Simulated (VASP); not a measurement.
Enthalpies of BN started in several structure types, each of which keeps its space group, in meV/atom over the hex form. These are PBE GGA, VASP's PBE PAW potentials (set 64) (plane waves; VASP 6.6.1) values and carry that method's errors.

| P (GPa) | zinc blende | wurtzite | hex |
|---|---|---|---|
| 0 | 75 | 92 | 0 |
| 5 | -31 | -13 | 0 |
| 10 | -106 | -87 | 0 |
| 20 | -219 | -200 | 0 |
| 30 | -306 | -286 | 0 |
| 45 | -408 | -386 | 0 |

Problem. Which of these forms is stable at each pressure?

Solution. The hex form is lowest at zero pressure; zinc blende takes over from hex near 4 GPa (by linear interpolation, static lattice, among these forms alone).

Structures that changed their space group on the way, and pressures that one of them lacks, are left out.
